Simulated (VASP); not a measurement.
# SiRuCl (P6_3/mmc) in VASP: single point with PBE

Aim: the single point of SiRuCl with PBE.

Program: VASP 6.6.1. These are calculated values, not measurements. Logs are shortened: lines on timing, memory, paths and dates and some standing lists are left out, and cuts for length are marked.

### 1 The cell of the first run

The structure is hexagonal, space group P6_3/mmc (No. 194). Conventional cell: a = 4.595 Å, b = 4.595 Å, c = 5.471 Å, α = 90.00°, β = 90.00°, γ = 120.00°. Around Si (site symmetry -6m2) lie 5 Cl at 2.65 to 2.74 Å and 6 Ru at 2.98 Å. Ru (site symmetry -3m) is surrounded by 2 Ru at 2.74 Å and 6 Si at 2.98 Å and 6 Cl at 2.98 Å. Cl (site symmetry -6m2) is surrounded by 5 Si at 2.65 to 2.74 Å and 6 Ru at 2.98 Å.

The cell was built by a generator and needn't be a form met in nature.

### 2 Single point, PBE, collinear spin, typed start (species swapped into the BaBiAu type (P6_3/mmc, No. 194))

Contents of INCAR:

```
PREC = Accurate
ENCUT = 520
EDIFF = 1E-6
ISMEAR = 0
SIGMA = 0.1
LREAL = False
LASPH = True
NELM = 150
ALGO = Normal
ISIF = 2
LWAVE = False
LCHARG = False
ISPIN = 2
MAGMOM = 0 0 1.28 1.28 0 0
LORBIT = 11
LMAXMIX = 4
GGA = PE
NBANDS = 38
```

Contents of KPOINTS:

```
Automatic mesh
0
Gamma
  6 6 4
```

Contents of POSCAR:

```
SiRuCl
1.0
    4.5946039575      0.0000000000      0.0000000000
   -2.2973019787      3.9790437475      0.0000000000
    0.0000000000      0.0000000000      5.4706173455
Si Ru Cl
2 2 2
Direct
    0.3333333333      0.6666666667      0.7500000000
    0.6666666667      0.3333333333      0.2500000000
    0.0000000000      0.0000000000      0.0000000000
    0.0000000000      0.0000000000      0.5000000000
    0.3333333333      0.6666666667      0.2500000000
    0.6666666667      0.3333333333      0.7500000000
```

Potentials or basis: VASP PAW PBE potentials, release 64 (Si, Ru_pv, Cl).

On the command line:

```
$ cat potpaw_PBE.64/Si/POTCAR potpaw_PBE.64/Ru_pv/POTCAR potpaw_PBE.64/Cl/POTCAR > POTCAR
$ mpirun -np 1 vasp_std > vasp.out
```

OUTCAR:

```text
PREC = Accurate
   ENCUT = 520
   EDIFF = 1E-6
   ISMEAR = 0
   LREAL = False
   LASPH = True
   NELM = 150
   ISIF = 2
   ISPIN = 2
   LORBIT = 11
   GGA = PE

 ion  position               nearest neighbor table
   1  0.333  0.667  0.750-   6 2.65   6 2.65   6 2.65   5 2.74   5 2.74   3 2.98   4 2.98   4 2.98
                             3 2.98   4 2.98   3 2.98
   2  0.667  0.333  0.250-   5 2.65   5 2.65   5 2.65   6 2.74   6 2.74   3 2.98   4 2.98   3 2.98
                             4 2.98   3 2.98   4 2.98
   3  0.000  0.000  0.000-   4 2.74   4 2.74   1 2.98   5 2.98   6 2.98   2 2.98   1 2.98   5 2.98
                             2 2.98   6 2.98   2 2.98   6 2.98   1 2.98   5 2.98
   4  0.000  0.000  0.500-   3 2.74   3 2.74   1 2.98   5 2.98   6 2.98   2 2.98   1 2.98   5 2.98
                             2 2.98   6 2.98   2 2.98   6 2.98   1 2.98   5 2.98
   5  0.333  0.667  0.250-   2 2.65   2 2.65   2 2.65   1 2.74   1 2.74   3 2.98   4 2.98   4 2.98
                             3 2.98   4 2.98   3 2.98
   6  0.667  0.333  0.750-   1 2.65   1 2.65   1 2.65   2 2.74   2 2.74   3 2.98   4 2.98   3 2.98
                             4 2.98   3 2.98   4 2.98

  LATTYP: Found a hexagonal cell.
 ALAT       =     4.5946039575
 C/A-ratio  =     1.1906613489

  Lattice vectors:

 A1 = (   4.5946039575,   0.0000000000,   0.0000000000)
 A2 = (  -2.2973019787,   3.9790437475,   0.0000000000)
 A3 = (   0.0000000000,   0.0000000000,   5.4706173455)

Analysis of symmetry for initial positions (statically):
=====================================================================
 Subroutine PRICEL returns:
 Original cell was already a primitive cell.

 Routine SETGRP: Setting up the symmetry group for a
 hexagonal supercell.

 Subroutine GETGRP returns: Found 24 space group operations
 (whereof 12 operations were pure point group operations)
 out of a pool of 24 trial point group operations.

The static configuration has the point symmetry D_3d.
 The point group associated with its full space group is D_6h.

Analysis of symmetry for dynamics (positions and initial velocities):
=====================================================================
 Subroutine PRICEL returns:
 Original cell was already a primitive cell.

 Routine SETGRP: Setting up the symmetry group for a
 hexagonal supercell.

 Subroutine GETGRP returns: Found 24 space group operations
 (whereof 12 operations were pure point group operations)
 out of a pool of 24 trial point group operations.

The dynamic configuration has the point symmetry D_3d.
 The point group associated with its full space group is D_6h.

Analysis of structural, dynamic, and magnetic symmetry:
=====================================================================
 Subroutine PRICEL returns:
 Original cell was already a primitive cell.

 Routine SETGRP: Setting up the symmetry group for a
 hexagonal supercell.

 Subroutine GETGRP returns: Found 24 space group operations
 (whereof 12 operations were pure point group operations)
 out of a pool of 24 trial point group operations.

The overall configuration has the point symmetry D_3d.
 The point group associated with its full space group is D_6h.

 Subroutine INISYM returns: Found 24 space group operations
 (whereof 12 operations are pure point group operations),
 and found     1 'primitive' translations

----------------------------------------------------------------------------------------

                                     Primitive cell

  volume of cell :     100.0145

  direct lattice vectors                    reciprocal lattice vectors
     4.594603958  0.000000000  0.000000000     0.217646615  0.125658332  0.000000000
    -2.297301979  3.979043748  0.000000000     0.000000000  0.251316664  0.000000000
     0.000000000  0.000000000  5.470617346     0.000000000  0.000000000  0.182794726

  length of vectors
     4.594603958  4.594603957  5.470617346     0.251316664  0.251316664  0.182794726

  position of ions in fractional coordinates (direct lattice)
     0.333333333  0.666666667  0.750000000
     0.666666667  0.333333333  0.250000000
     0.000000000  0.000000000  0.000000000
     0.000000000  0.000000000  0.500000000
     0.333333333  0.666666667  0.250000000
     0.666666667  0.333333333  0.750000000

[... 59 lines left out ...]
   number of dos      NEDOS =    301   number of ions     NIONS =      6
   total plane-waves  NPLWV =  54432
   dimension x,y,z NGX =    36 NGY =   36 NGZ =   42
   dimension x,y,z NGXF=    72 NGYF=   72 NGZF=   84
   ions per type =               2   2   2
   NGX,Y,Z   is equivalent  to a cutoff of  13.03, 13.03, 12.76 a.u.
   NGXF,Y,Z  is equivalent  to a cutoff of  26.05, 26.05, 25.53 a.u.
 SYSTEM =  unknown system
   PREC   = accura    normal or accurate (medium, high low for compatibility)
   ISTART =      0    job   : 0-new  1-cont  2-samecut
   ICHARG =      2    charge: 1-file 2-atom 10-const
   ISPIN  =      2    spin polarized calculation?
   LNONCOLLINEAR =      F non collinear calculations
   LSORBIT =      F    spin-orbit coupling
   LASPH  =      T    aspherical Exc in radial PAW
   ENCUT  =  520.0 eV  38.22 Ry    6.18 a.u.   8.54  8.54 10.17*2*pi/ulx,y,z
   NELM   =    150;   NELMIN=  2; NELMDL= -5     # of ELM steps
   EDIFF  = 0.1E-05   stopping-criterion for ELM
   LREAL  =      F    real-space projection
   EDIFFG = 0.1E-04   stopping-criterion for IOM
   NSW    =      0    number of steps for IOM
   IBRION =     -1    ionic relax: 0-MD 1-quasi-New 2-CG
   NFREE  =      0    steps in history (QN), initial steepest desc. (CG)
   ISIF   =      2    stress and relaxation
   ISYM   =      2    0-nonsym 1-usesym 2-fastsym
   POTIM  = 0.5000    time-step for ionic-motion
   TEBEG  =    0.0;   TEEND  =   0.0 temperature during run
   PSTRESS=    0.0 pullay stress
   NELECT =      50.0000    total number of electrons
   NUPDOWN=      -1.0000    fix difference up-down
   EMIN   =  10.00;   EMAX   =-10.00  energy-range for DOS
   EFERMI =   0.00;   METHOD = LEGACY
   ISMEAR =     0;   SIGMA  =   0.10  broadening in eV -4-tet -1-fermi 0-gaus
   EFERMI_NEDOS =   21; number of points for ismear=-14 and -15
   IALGO  =     38    algorithm
   IMIX   =      4    mixing-type and parameters
     AMIX     =   0.40;   BMIX     =  1.00
     AMIX_MAG =   1.60;   BMIX_MAG =  1.00
  volume/ion in A,a.u.               =      16.67       112.49
  Fermi-wavevector in a.u.,A,eV,Ry     =   1.299303  2.455327 22.969197  1.688188
  Thomas-Fermi vector in A             =   2.430576
   LORBIT       =     11    0 simple, 1 ext, 2 COOP (PROOUT), +10 PAW based schemes
   GGA     = PE    functional components
   LHFCALC =     F    Hartree Fock is set to
   AEXX    =    0.0000 exact exchange contribution
   IVDW    =     0    specifies the selected vdW correction
   LEPSILON=     F    determine dielectric tensor
   LRPA    =     F    only Hartree local field effects (RPA)
 spin polarized calculation
 Gauss-broadening in eV      SIGMA  =   0.10
  energy-cutoff  :      520.00
  volume of cell :      100.01
 maximum number of plane-waves:      2714
 NGX is ok and might be reduce to    36
   NGX = 17   NGY = 17   NGZ = 21

 number of electron      49.9999994 magnetization       3.3640451

 Free energy of the ion-electron system (eV)
  ---------------------------------------------------
  ext. energy  EPLUGINS =         0.00000000
  ---------------------------------------------------
  free energy    TOTEN  =       -26.01022978 eV

  energy without entropy =      -25.97493690  energy(sigma->0) =      -25.99258334

 E-fermi :   8.6806     XC(G=0): -11.3934

 val. band max:        8.6722297546   @ k =   0.3333   0.3333   0.5000
 cond. band min:       8.6895102641   @ k =   0.3333   0.1667   0.0000
 fundamental gap:      0.0172805094
 Fermi energy:         8.6805577642

 spin component 1

 k-point     1 :       0.0000    0.0000    0.0000
  band No.  band energies     occupation
      1     -34.3572      1.00000
      2     -34.0622      1.00000
      3     -34.0622      1.00000
      4     -34.0134      1.00000
      5     -34.0134      1.00000
      6     -33.9018      1.00000
[... 829 lines left out ...]
     36      15.3796      0.00000
     37      16.4177      0.00000
 Fermi energy:         8.6805577642

 spin component 2

 k-point     1 :       0.0000    0.0000    0.0000
  band No.  band energies     occupation
      1     -33.1997      1.00000
      2     -32.9633      1.00000
      3     -32.9633      1.00000
      4     -32.9135      1.00000
      5     -32.9135      1.00000
      6     -32.7270      1.00000
[... 829 lines left out ...]
     36      15.5047      0.00000
     37      16.6462      0.00000
 [bands above 37 left out]

------------------------ aborting loop because EDIFF is reached ----------------------------------------

  FORCE on cell =-STRESS in cart. coord.  units (eV):
  Direction    XX          YY          ZZ          XY          YZ          ZX
  --------------------------------------------------------------------------------------
  -------------------------------------------------------------------------------------
  Total        0.0785553      0.0785553     -0.0495580      0.0000000      0.0000000     -0.0000000
  in kB        1.2584115      1.2584115     -0.7938919      0.0000000      0.0000000     -0.0000000
  external PRESSURE =       0.5743104 kB  Pullay stress =       0.0000000 kB

 VOLUME and BASIS-vectors are now :
 -----------------------------------------------------------------------------
  energy-cutoff  :      520.00
  volume of cell :      100.01
      direct lattice vectors                 reciprocal lattice vectors
     4.594603958  0.000000000  0.000000000     0.217646615  0.125658332  0.000000000
    -2.297301979  3.979043748  0.000000000     0.000000000  0.251316664  0.000000000
     0.000000000  0.000000000  5.470617346     0.000000000  0.000000000  0.182794726

 POSITION                                       TOTAL-FORCE (eV/Angst)
 -----------------------------------------------------------------------------------
     -0.00000      2.65270      4.10296        -0.000000      0.000000      0.000000
      2.29730      1.32635      1.36765         0.000000     -0.000000      0.000000
      0.00000      0.00000      0.00000         0.000000     -0.000000      0.000000
      0.00000      0.00000      2.73531         0.000000     -0.000000      0.000000
     -0.00000      2.65270      1.36765        -0.000000     -0.000000      0.000000
      2.29730      1.32635      4.10296        -0.000000      0.000000     -0.000000
 -----------------------------------------------------------------------------------
    total drift:                               -0.000000      0.000000      0.000000

  FREE ENERGIE OF THE ION-ELECTRON SYSTEM (eV)
  ---------------------------------------------------
  free  energy   TOTEN  =       -26.0102297824 eV

  energy  without entropy=      -25.9749369039  energy(sigma->0) =      -25.99258334

 total charge

# of ion       s       p       d       tot
------------------------------------------
    1        0.927   0.555   0.000   1.482
    2        0.927   0.555   0.000   1.482
    3        0.255   6.090   6.069  12.414
    4        0.255   6.090   6.069  12.414
    5        1.661   3.332   0.000   4.993
    6        1.661   3.332   0.000   4.993
--------------------------------------------------
tot          5.686  19.955  12.138  37.779

 magnetization (x)

# of ion       s       p       d       tot
------------------------------------------
    1        0.025  -0.027   0.000  -0.001
    2        0.025  -0.027   0.000  -0.001
    3        0.025   0.004   1.461   1.491
    4        0.025   0.004   1.461   1.491
    5        0.002   0.115   0.000   0.117
    6        0.002   0.115   0.000   0.117
--------------------------------------------------
tot          0.105   0.185   2.923   3.213
```

Run time: 2.4 min. Hardware: 1 thread of Intel Xeon Platinum 8175M at 2.50GHz (Skylake/Cascade Lake), shared host; peak memory 0.33 GiB.

What came out:

- Free energy: -26.0102 eV
- Pressure: 0.1 GPa
- Band gap on the k mesh: none (metal or under the smearing width)
- Net moment: 3.36 μB per cell
- Site moments: Si -0.00; Ru +1.49; Cl +0.12 μB
- Valence electrons inside the program's atomic spheres: Si 1.48; Ru 12.41; Cl 4.99
